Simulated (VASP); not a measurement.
Calculation: revPBE GGA, VASP's PBE PAW potentials (set 64) (plane waves; VASP).

The input files of a VASP run:

### POSCAR
```
YN
1
    0.0000000000     2.4397743068     2.4397743068
    2.4397743068     0.0000000000     2.4397743068
    2.4397743068     2.4397743068     0.0000000000
Y N
1 1
Direct
  0.0000000000   0.0000000000   0.0000000000
  0.5000000000   0.5000000000   0.5000000000
```

**KPOINTS**
```
Automatic mesh
0
Gamma
9 9 9
0 0 0
```

INCAR:
```
ALGO = Normal
EDIFF = 1E-7
ENCUT = 520
GGA = RE
ISIF = 2
ISMEAR = 0
LASPH = T
LCHARG = F
LMAXMIX = 4
LREAL = F
LWAVE = F
NELM = 100
PREC = Accurate
SIGMA = 0.05
SYSTEM = YN
```

POTCAR, in this order: Y_sv N (PBE.64 set). Program: vasp_std.

What VASP printed:

OSZICAR:
```
       N       E                     dE             d eps       ncg     rms          rms(c)
DAV:   1     0.564797831436E+02    0.56480E+02   -0.88969E+03   840   0.135E+03
DAV:   2    -0.179853905918E+02   -0.74465E+02   -0.67797E+02  1116   0.253E+02
DAV:   3    -0.210630414436E+02   -0.30777E+01   -0.30558E+01  1092   0.468E+01
DAV:   4    -0.211669295733E+02   -0.10389E+00   -0.10384E+00  1096   0.795E+00
DAV:   5    -0.211684124483E+02   -0.14829E-02   -0.14821E-02  1028   0.852E-01    0.316E+01
DAV:   6    -0.176615411960E+02    0.35069E+01   -0.17677E+01   996   0.307E+01    0.324E+01
DAV:   7    -0.175276272029E+02    0.13391E+00   -0.12796E+00  1060   0.865E+00    0.240E+01
DAV:   8    -0.175276793812E+02   -0.52178E-04   -0.25921E-01  1036   0.499E+00    0.854E+00
DAV:   9    -0.175164282087E+02    0.11251E-01   -0.46195E-02  1052   0.182E+00    0.726E-01
DAV:  10    -0.175166027094E+02   -0.17450E-03   -0.68404E-04  1048   0.275E-01    0.601E-01
DAV:  11    -0.175168624654E+02   -0.25976E-03   -0.82136E-04   960   0.329E-01    0.933E-02
DAV:  12    -0.175168593770E+02    0.30885E-05   -0.86426E-05  1008   0.850E-02    0.121E-01
DAV:  13    -0.175168583603E+02    0.10167E-05   -0.44673E-06  1116   0.202E-02    0.306E-02
DAV:  14    -0.175168579096E+02    0.45062E-06   -0.64094E-07  1048   0.814E-03    0.132E-02
DAV:  15    -0.175168573973E+02    0.51231E-06   -0.29302E-07   940   0.600E-03    0.181E-03
DAV:  16    -0.175168573977E+02   -0.41541E-09   -0.56857E-09   440   0.837E-04
   1 F= -.17516857E+02 E0= -.17516857E+02  d E =-.193940E-06
```

File OUTCAR:
```
------------------------ aborting loop because EDIFF is reached ----------------------------------------
  FORCE on cell =-STRESS in cart. coord.  units (eV):
  Direction    XX          YY          ZZ          XY          YZ          ZX
  --------------------------------------------------------------------------------------
  Total        0.8891347      0.8891347      0.8891347      0.0000000     -0.0000000      0.0000000
  in kB       49.0455004     49.0455004     49.0455004      0.0000000     -0.0000000      0.0000000
  external PRESSURE =      49.0455004 kB  Pullay stress =       0.0000000 kB
  volume of cell :       29.05
      direct lattice vectors                 reciprocal lattice vectors
     0.000000000  2.439774307  2.439774307    -0.204936989  0.204936989  0.204936989
     2.439774307  0.000000000  2.439774307     0.204936989 -0.204936989  0.204936989
     2.439774307  2.439774307  0.000000000     0.204936989  0.204936989 -0.204936989
 POSITION                                       TOTAL-FORCE (eV/Angst)
 -----------------------------------------------------------------------------------
      0.00000      0.00000      0.00000        -0.000000     -0.000000     -0.000000
      2.43977      2.43977      2.43977         0.000000      0.000000      0.000000
 -----------------------------------------------------------------------------------
    total drift:                                0.000000      0.000000      0.000000
  FREE ENERGIE OF THE ION-ELECTRON SYSTEM (eV)
  ---------------------------------------------------
  free  energy   TOTEN  =       -17.5168573977 eV

  energy  without entropy=      -17.5168572038  energy(sigma->0) =      -17.51685730
```
(Selected blocks of OUTCAR.)

The compound is YN in the rock salt structure. This cell is one point of a volume scan, at 0.97 of the reference volume.
